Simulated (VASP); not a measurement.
# GaAs in VASP: how settings move the PBE single point, part 2 of 2

VASP 6.6.1, plane waves, PAW; reference level PBE. Earlier steps stand in the parts before.

### Step 5. Try 3

Contents of INCAR:

```
ENCUT = 520.000000
SIGMA = 0.020000
GGA = PE
PREC = Accurate
IBRION = -1
ISIF = 2
ISMEAR = -1
NBANDS = 16
NELM = 120
NSW = 0
LASPH = .TRUE.
LCHARG = .FALSE.
LWAVE = .FALSE.
LREAL = .FALSE.
EDIFF = 0.001
ISYM = 1
```

Contents of KPOINTS:

```
KPOINTS created by Atomic Simulation Environment
0
Gamma
8 8 8
0 0 0
```

Contents of POSCAR:

```
Ga As
 1.0000000000000000
     0.0000000000000000    2.8330850957000000    2.8330850957000000
     2.7622579683000001    0.0000000000000000    2.8330850957000000
     2.7622579683000001    2.8330850957000000    0.0000000000000000
 Ga  As
   1   1
Cartesian
  0.0000000000000000  0.0000000000000000  0.0000000000000000
  1.3811289841500001  1.4165425478500000  1.4165425478500000
```

The run is started by

```bash
$ mpirun -np 1 vasp_std
```

Standard output, without the iteration lines:

```text
POSCAR found type information on POSCAR GaAs
 POSCAR found :  2 types and       2 ions
 LDA part: xc-table for (Slater+PW92), standard interpolation
 POSCAR, INCAR and KPOINTS ok, starting setup
 FFT: planning ... GRIDC
 FFT: planning ... GRID_SOFT
 FFT: planning ... GRID
 WAVECAR not read
 entering main loop
```

OSZICAR:

```text
N       E                     dE             d eps       ncg     rms          rms(c)
DAV:   1     0.829632421782E+02    0.82963E+02   -0.90004E+03  1936   0.158E+03
DAV:   2    -0.195288226342E+01   -0.84916E+02   -0.81442E+02  2152   0.313E+02
DAV:   3    -0.829327456666E+01   -0.63404E+01   -0.63199E+01  2288   0.656E+01
DAV:   4    -0.838513340414E+01   -0.91859E-01   -0.91848E-01  2400   0.880E+00
DAV:   5    -0.838639417396E+01   -0.12608E-02   -0.12607E-02  2320   0.915E-01    0.296E+00
DAV:   6    -0.824156110604E+01    0.14483E+00   -0.21231E-01  2872   0.810E+00    0.179E+00
DAV:   7    -0.822048787962E+01    0.21073E-01   -0.66676E-02  2368   0.189E+00    0.564E-01
DAV:   8    -0.822128891554E+01   -0.80104E-03   -0.10459E-02  2288   0.116E+00    0.117E-01
DAV:   9    -0.822167713733E+01   -0.38822E-03   -0.87620E-04  1728   0.355E-01
   1 F= -.82216771E+01 E0= -.82216771E+01  d E =-.195635E-08
```

OUTCAR, selected sections:

```text
k-points           NKPTS =     59   k-points in BZ     NKDIM =     59   number of bands    NBANDS=     16

   NELECT =      18.0000    total number of electrons

   dimension x,y,z NGX =    30 NGY =   30 NGZ =   30
   dimension x,y,z NGXF=    60 NGYF=   60 NGZF=   60

  energy-cutoff  :      520.00
  volume of cell :       44.34
      direct lattice vectors                 reciprocal lattice vectors
     0.000000000  2.833085096  2.833085096    -0.181011334  0.176486051  0.176486051
     2.762257968  0.000000000  2.833085096     0.181011334 -0.176486051  0.176486051
     2.762257968  2.833085096  0.000000000     0.181011334  0.176486051 -0.176486051

 k-points in reciprocal lattice and weights: KPOINTS created by Atomic Simulation Env
   0.00000000  0.00000000  0.00000000       0.002
   0.12500000  0.00000000  0.00000000       0.016
   0.25000000  0.00000000  0.00000000       0.016
   0.37500000  0.00000000  0.00000000       0.016
   0.50000000  0.00000000  0.00000000       0.008
   0.12500000  0.12500000  0.00000000       0.008
   0.25000000  0.12500000  0.00000000       0.031
   0.37500000  0.12500000  0.00000000       0.031
[... 51 more k-points ...]

 E-fermi :   4.4837

 k-point     1 :       0.0000    0.0000    0.0000
  band No.  band energies     occupation
      1     -10.7347      2.00000
      2     -10.7347      2.00000
      3     -10.7282      2.00000
      4     -10.6512      2.00000
      5     -10.6469      2.00000
      6      -8.7522      2.00000
      7       4.0620      2.00000
      8       4.0620      2.00000
      9       4.2034      2.00000
     10       4.7633      0.00000
     11       7.8009      0.00000
     12       7.8689      0.00000
     13       7.8689      0.00000
     14      11.7347      0.00000
     15      14.0348      0.00000
     16      14.5041      0.00000

 k-point     2 :       0.1250    0.0000    0.0000
  band No.  band energies     occupation
      1     -10.7477      2.00000
      2     -10.7309      2.00000
      3     -10.7263      2.00000
      4     -10.6515      2.00000
      5     -10.6469      2.00000
      6      -8.5643      2.00000
      7       2.1524      2.00000
      8       3.8081      2.00000
      9       3.9247      2.00000
     10       5.7895      0.00000
     11       8.1486      0.00000
     12       8.2179      0.00000
     13       8.3731      0.00000
     14      12.6794      0.00000
     15      13.2331      0.00000
     16      13.5541      0.00000

 k-point     3 :       0.2500    0.0000    0.0000
  band No.  band energies     occupation
      1     -10.7794      2.00000
      2     -10.7226      2.00000
      3     -10.7185      2.00000
      4     -10.6514      2.00000
      5     -10.6459      2.00000
      6      -8.0395      2.00000
      7      -0.0675      2.00000
      8       3.3341      2.00000
      9       3.4919      2.00000
     10       5.6130      0.00000
     11       8.6956      0.00000
     12       8.7456      0.00000
     13      10.1570      0.00000
     14      12.9955      0.00000
     15      13.1083      0.00000
     16      13.3305      0.00000

[... the tables of k-points 4 to 59 left out ...]

  Total        1.4458307      1.0571669      1.0571669      0.0000000      0.0000000      0.0000000
  in kB       52.2413687     38.1980055     38.1980055      0.0000000      0.0000000      0.0000000
  external PRESSURE =      42.8791266 kB  Pullay stress =       0.0000000 kB

 POSITION                                       TOTAL-FORCE (eV/Angst)
 -----------------------------------------------------------------------------------
      0.00000      0.00000      0.00000        -0.000000     -0.000000     -0.000000
      1.38113      1.41654      1.41654         0.000000      0.000000      0.000000
 -----------------------------------------------------------------------------------
    total drift:                                0.000001      0.000003      0.000003

  FREE ENERGIE OF THE ION-ELECTRON SYSTEM (eV)
  ---------------------------------------------------
  free  energy   TOTEN  =        -8.2216771373 eV

  energy  without entropy=       -8.2216771354  energy(sigma->0) =       -8.22167714
```

Run time: 23 s. Hardware: 1 MPI rank of Intel Xeon Platinum 8488C, shared host; peak memory 0.19 GiB.

Changed: EDIFF = 0.001, ISYM = 1. VASP runs to the end. Against the reference the energy moves by +0.1 meV/atom; the pressure goes from 4.9 to 4.3 GPa. EDIFF is loose here, which can spoil forces and stress before the energy.

### Step 6. Try 4

Contents of INCAR:

```
ENCUT = 520.000000
SIGMA = 0.020000
EDIFF = 1.00e-07
GGA = PE
PREC = Accurate
IBRION = -1
ISIF = 2
ISMEAR = -1
NBANDS = 16
NSW = 0
LASPH = .TRUE.
LCHARG = .FALSE.
LWAVE = .FALSE.
LREAL = .FALSE.
NELM = 51
IMIX = 1
AMIX = 3.0
BMIX = 0.0001
```

Contents of KPOINTS:

```
KPOINTS created by Atomic Simulation Environment
0
Gamma
8 8 8
0 0 0
```

Contents of POSCAR:

```
Ga As
 1.0000000000000000
     0.0000000000000000    2.8330850957000000    2.8330850957000000
     2.7622579683000001    0.0000000000000000    2.8330850957000000
     2.7622579683000001    2.8330850957000000    0.0000000000000000
 Ga  As
   1   1
Cartesian
  0.0000000000000000  0.0000000000000000  0.0000000000000000
  1.3811289841500001  1.4165425478500000  1.4165425478500000
```

The run is started by

```bash
$ mpirun -np 1 vasp_std
```

Printed to the terminal (iteration lines stand in OSZICAR):

```text
POSCAR found type information on POSCAR GaAs
 POSCAR found :  2 types and       2 ions
 LDA part: xc-table for (Slater+PW92), standard interpolation
 POSCAR, INCAR and KPOINTS ok, starting setup
 FFT: planning ... GRIDC
 FFT: planning ... GRID_SOFT
 FFT: planning ... GRID
 WAVECAR not read
 entering main loop
 -----------------------------------------------------------------------------
|                                                                             |
|     EEEEEEE  RRRRRR   RRRRRR   OOOOOOO  RRRRRR      ###     ###     ###     |
|     E        R     R  R     R  O     O  R     R     ###     ###     ###     |
|     E        R     R  R     R  O     O  R     R     ###     ###     ###     |
|     EEEEE    RRRRRR   RRRRRR   O     O  RRRRRR       #       #       #      |
|     E        R   R    R   R    O     O  R   R                               |
|     E        R    R   R    R   O     O  R    R      ###     ###     ###     |
|     EEEEEEE  R     R  R     R  OOOOOOO  R     R     ###     ###     ###     |
|                                                                             |
|     ERROR FEXCP: supplied Exchange-correletion table                        |
|      is too small, maximal index : 4523                                     |
|                                                                             |
|       ---->  I REFUSE TO CONTINUE WITH THIS SICK JOB ... BYE!!! <----       |
|                                                                             |
 -----------------------------------------------------------------------------

1
```

OSZICAR:

```text
N       E                     dE             d eps       ncg     rms          rms(c)
DAV:   1     0.829632421782E+02    0.82963E+02   -0.90004E+03  1936   0.158E+03
DAV:   2    -0.195288226342E+01   -0.84916E+02   -0.81442E+02  2152   0.313E+02
DAV:   3    -0.829327456666E+01   -0.63404E+01   -0.63199E+01  2288   0.656E+01
DAV:   4    -0.838513340414E+01   -0.91859E-01   -0.91848E-01  2400   0.880E+00
DAV:   5    -0.838639457992E+01   -0.12612E-02   -0.12611E-02  2336   0.915E-01    0.296E+00
DAV:   6    -0.126563292880E+02   -0.42699E+01   -0.17032E+01  2792   0.710E+01    0.864E+00
DAV:   7    -0.265642217960E+03   -0.25299E+03   -0.11307E+03  3304   0.245E+02    0.102E+02
DAV:   8    -0.176495028709E+05   -0.17384E+05   -0.10678E+05  2720   0.512E+03    0.328E+02
```

Run time: 21 s. Hardware: 1 MPI rank of Intel Xeon Platinum 8488C, shared host; peak memory 0.19 GiB.

Changed: IMIX = 1, AMIX = 3, BMIX = 0.0001. VASP stops with an error. Its message: «ERROR FEXCP: supplied Exchange-correletion table is too small, maximal index : 4523 ---->  I REFUSE TO CONTINUE WITH THIS SICK JOB ... BYE!!! <----
»

Linear mixing with AMIX above one overshoots in every step, and BMIX near zero removes the damping of long waves.

The cure: return to the default Pulay mixing.

### Step 7. Comparison

The summary covers parts 1 to 2.

| run | changed | ending | energy change (meV/atom) | pressure (GPa) | gap on the mesh (eV; negative: overlap) | electronic steps | time | usable |
| --- | --- | --- | --- | --- | --- | --- | --- | --- |
| ref. | – | converged | 0 | 4.9 | 0.56 | 14 | 38 s | yes |
| 1 | ISMEAR = -5, SIGMA = 0.1, ENCUT = 350, EDIFF = 1e-08 | converged | 0.1 | 4.8 | 0.56 | 16 | 14 s | yes |
| 2 | ISPIN = 2, MAGMOM = 1 1, ISMEAR = 0, SIGMA = 0.05, shifted mesh | converged | -2.5 | 5.0 | – | 15 | 2.9 min | yes |
| 3 | EDIFF = 0.001, ISYM = 1 | converged | 0.1 | 4.3 | 0.56 | 9 | 23 s | no |
| 4 | IMIX = 1, AMIX = 3, BMIX = 0.0001 | crashed | – | – | – | 8 | 21 s | no |

Of 4 altered inputs, 1 gave no result, 1 ended normally on a faulty or unsound input, 2 gave usable results. Among the usable ones with comparable energies, «ISPIN = 2, MAGMOM = 1 1, ISMEAR = 0, SIGMA = 0.05, shifted mesh» moves the energy most, by -2.5 meV/atom.
